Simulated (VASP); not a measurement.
VASP input:

**KPOINTS**
```
Automatic mesh
0
Monkhorst-Pack
5 4 1
0 0 0
```

POSCAR:
```
CuSe
1
    3.7420520000     0.0000000000     0.0000000000
   -1.8710260000     3.2407120000     0.0000000000
    0.0000000000     0.0000000000     6.1286170000
Cu Se
2 2
Direct
  0.6666670000   0.3333330000   0.0000000000
  0.3333330000   0.6666670000   0.5000000000
  0.6666670000   0.3333330000   0.6252000000
  0.3333330000   0.6666670000   0.1252000000
```

### INCAR
```
SYSTEM = CuSe
PREC = Accurate
ENCUT = 400
EDIFF = 1E-6
NELM = 100
ALGO = Normal
LREAL = .FALSE.
LASPH = .TRUE.
ISMEAR = 0
SIGMA = 0.05
GGA = PE
LMAXMIX = 4
LWAVE = .FALSE.
LCHARG = .FALSE.
ISIF = 2
```

POTCAR, in this order: Cu Se (PBE.64 set). Program: vasp_std.

The resulting files:

standard output:
```
 POSCAR found type information on POSCAR CuSe
 POSCAR found :  2 types and       4 ions
 Reading from existing POTCAR
 Reading from existing POTCAR
 LDA part: xc-table for (Slater+PW92), standard interpolation

 -----------------------------------------------------------------------------
|                                                                             |
|           W    W    AA    RRRRR   N    N  II  N    N   GGGG   !!!           |
|           W    W   A  A   R    R  NN   N  II  NN   N  G    G  !!!           |
|           W    W  A    A  R    R  N N  N  II  N N  N  G       !!!           |
|           W WW W  AAAAAA  RRRRR   N  N N  II  N  N N  G  GGG   !            |
|           WW  WW  A    A  R   R   N   NN  II  N   NN  G    G                |
|           W    W  A    A  R    R  N    N  II  N    N   GGGG   !!!           |
|                                                                             |
|     Your reciprocal lattice and k-lattice belong to different lattice       |
|     classes:                                                                |
|                                                                             |
|        The reciprocal lattice is hexagonal,                                 |
|        whereas your k-lattice is simple monoclinic.                         |
|                                                                             |
|     Results are often still useful ...                                      |
|                                                                             |
 -----------------------------------------------------------------------------

 POSCAR, INCAR and KPOINTS ok, starting setup
 WAVECAR not read
 entering main loop
       N       E                     dE             d eps       ncg     rms          rms(c)
DAV:   1     0.243169105488E+03    0.24317E+03   -0.13102E+04   420   0.169E+03
DAV:   2     0.491918929095E+01   -0.23825E+03   -0.23127E+03   420   0.347E+02
DAV:   3    -0.171620831954E+02   -0.22081E+02   -0.21340E+02   555   0.127E+02
DAV:   4    -0.180750467792E+02   -0.91296E+00   -0.90870E+00   537   0.253E+01
DAV:   5    -0.181111860422E+02   -0.36139E-01   -0.36127E-01   587   0.450E+00    0.142E+01
DAV:   6    -0.180741108997E+02    0.37075E-01   -0.48627E+01   572   0.181E+02    0.108E+01
DAV:   7    -0.152166114678E+02    0.28575E+01   -0.10703E+01   480   0.106E+02    0.281E+00
DAV:   8    -0.153800336801E+02   -0.16342E+00   -0.23645E+00   634   0.216E+01    0.204E+00
DAV:   9    -0.153230390644E+02    0.56995E-01   -0.18918E-01   607   0.125E+01    0.450E-01
DAV:  10    -0.153230524792E+02   -0.13415E-04   -0.17499E-02   483   0.793E-01    0.296E-01
DAV:  11    -0.153219552389E+02    0.10972E-02   -0.72763E-03   665   0.264E+00    0.650E-02
DAV:  12    -0.153220352378E+02   -0.79999E-04   -0.15091E-03   660   0.608E-01    0.377E-02
DAV:  13    -0.153220310453E+02    0.41925E-05   -0.32674E-05   518   0.483E-02    0.230E-02
DAV:  14    -0.153220253753E+02    0.56700E-05   -0.20922E-05   662   0.765E-02    0.504E-03
DAV:  15    -0.153220253397E+02    0.35568E-07   -0.19169E-06   310   0.242E-02
   1 F= -.15322025E+02 E0= -.15318551E+02  d E =-.694944E-02
```

**OUTCAR**
```
------------------------ aborting loop because EDIFF is reached ----------------------------------------
  FORCE on cell =-STRESS in cart. coord.  units (eV):
  Direction    XX          YY          ZZ          XY          YZ          ZX
  --------------------------------------------------------------------------------------
  Total        5.5089540      5.5089537      0.7618666      0.0000000      0.0000000     -0.0000000
  in kB      118.7591254    118.7591185     16.4239190      0.0000000      0.0000000     -0.0000000
  external PRESSURE =      84.6473877 kB  Pullay stress =       0.0000000 kB
  volume of cell :       74.32
      direct lattice vectors                 reciprocal lattice vectors
     3.742052000  0.000000000  0.000000000     0.267233058  0.154287083  0.000000000
    -1.871026000  3.240712000  0.000000000     0.000000000  0.308574165  0.000000000
     0.000000000  0.000000000  6.128617000     0.000000000  0.000000000  0.163168950
 POSITION                                       TOTAL-FORCE (eV/Angst)
 -----------------------------------------------------------------------------------
      1.87103      1.08024      0.00000         0.000000     -0.000000     -0.262077
     -0.00000      2.16048      3.06431        -0.000000      0.000000     -0.262077
      1.87103      1.08024      3.83161        -0.000000      0.000000      0.262077
     -0.00000      2.16048      0.76730         0.000000     -0.000000      0.262077
 -----------------------------------------------------------------------------------
    total drift:                                0.000150     -0.000087      0.000550
  FREE ENERGIE OF THE ION-ELECTRON SYSTEM (eV)
  ---------------------------------------------------
  free  energy   TOTEN  =       -15.3220253397 eV

  energy  without entropy=      -15.3150759028  energy(sigma->0) =      -15.31855062
```
(Selected blocks of OUTCAR.)

Q: Read the log: what went wrong, and how is it fixed?

A: The cause: the mesh has unequal divisions along equivalent axes (5 and 4) and breaks the lattice's symmetry. It also has only one division along c, too few for this metal. The run ends without an error. Against the run on the 5 5 3 mesh below, which is itself coarse for a metal, both faults together shift the results: the energy per atom (σ→0) drops by 0.186 eV/atom; the pressure decreases by 2.69 GPa; the largest force rises by 0.145 eV/Å. To mend it, correct KPOINTS.
**KPOINTS**
```
Automatic mesh
0
Gamma
5 5 3
0 0 0
```
The mended run (PBE GGA, plane waves, VASP's PBE PAW potentials (set 64)) converges, and its OSZICAR ends with
```
   1 F= -.14578432E+02 E0= -.14575468E+02  d E =-.592799E-02
```

The structure was generated: CuSe was put into the wurtzite type (P6_3mc), which need not be its known phase. The cell was not relaxed at this level.
